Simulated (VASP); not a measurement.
# Cu$_{2}$S in VASP 6.6.1, single-point calculation

INCAR

```
NBANDS = 21
SIGMA = 0.02
PREC = Accurate
ENCUT = 520
LWAVE = .FALSE.
LREAL = .FALSE.
EDIFF = 1E-8
ISIF = 2
LCHARG = .FALSE.
NSW = 0
LASPH = .TRUE.
GGA = 91
NELM = 76
ISMEAR = -1
IBRION = -1
```

KPOINTS

```
KPOINTS created by Atomic Simulation Environment
0
Gamma
8 8 8
0 0 0
```

POSCAR

```
S  Cu
 1.0000000000000000
     0.0000000000000000    2.7645764564161022    2.7645764564161022
     2.7645764564161022    0.0000000000000000    2.7645764564161022
     2.7645764564161022    2.7645764564161022    0.0000000000000000
 S   Cu
   1   2
Cartesian
 -0.0000000000000000  0.0000000000000000  0.0000000000000000
  1.3822882282080509  1.3822882282080509  1.3822882282080509
  4.1468646846241528  4.1468646846241528  4.1468646846241528
```

The recommended PBE PAW datasets give the neutral cell 28 valence electrons.

Command

```
mpirun -np 1 vasp_std
```

How does this run end, and what does it give?

It converged. Results: gap between bands v and c on the k mesh 0.00 eV; least direct gap on the k mesh 0.00 eV; pressure 3.3 GPa. Band v is the last that the valence electrons fill when counted band by band, and c is the next.

OSZICAR

```
N       E                     dE             d eps       ncg     rms          rms(c)
DAV:   1     0.187480239772E+03    0.18748E+03   -0.12912E+04  1250   0.195E+03
DAV:   2     0.168382391986E+01   -0.18580E+03   -0.17758E+03  1223   0.331E+02
DAV:   3    -0.125274599239E+02   -0.14211E+02   -0.13634E+02  1475   0.110E+02
DAV:   4    -0.130655523377E+02   -0.53809E+00   -0.53572E+00  1599   0.202E+01
DAV:   5    -0.130815622865E+02   -0.16010E-01   -0.16007E-01  1652   0.310E+00    0.133E+01
DAV:   6    -0.126460623245E+02    0.43550E+00   -0.14895E+01  1461   0.931E+01    0.778E+00
DAV:   7    -0.117845025431E+02    0.86156E+00   -0.39634E+00  1500   0.531E+01    0.332E+00
DAV:   8    -0.117846274793E+02   -0.12494E-03   -0.15755E-01  1954   0.641E+00    0.141E+00
DAV:   9    -0.117736100356E+02    0.11017E-01   -0.38436E-02  1588   0.487E+00    0.101E-01
DAV:  10    -0.117738233713E+02   -0.21334E-03   -0.21568E-03  1947   0.714E-01    0.945E-02
DAV:  11    -0.117738290773E+02   -0.57060E-05   -0.22452E-04  1851   0.299E-01    0.216E-02
DAV:  12    -0.117738276942E+02    0.13832E-05   -0.28306E-05  1632   0.114E-01    0.584E-03
DAV:  13    -0.117738278336E+02   -0.13943E-06   -0.14769E-06  1941   0.277E-02    0.150E-03
DAV:  14    -0.117738277225E+02    0.11107E-06   -0.35029E-07  1838   0.150E-02    0.350E-03
DAV:  15    -0.117738277911E+02   -0.68585E-07   -0.72378E-08  1759   0.737E-03    0.163E-04
DAV:  16    -0.117738277866E+02    0.44915E-08   -0.11995E-08  1056   0.828E-04
   1 F= -.11773828E+02 E0= -.11773751E+02  d E =-.152700E-03
```

On sound settings PBE gives a gap of 0.00 eV on its mesh and a pressure of 2.9 GPa for the intended cell.

The VASP run behind this (3 atoms in its input) took 38 s on one MPI rank of Intel Xeon Platinum 8488C. The host was shared with other jobs, which can slow a run.
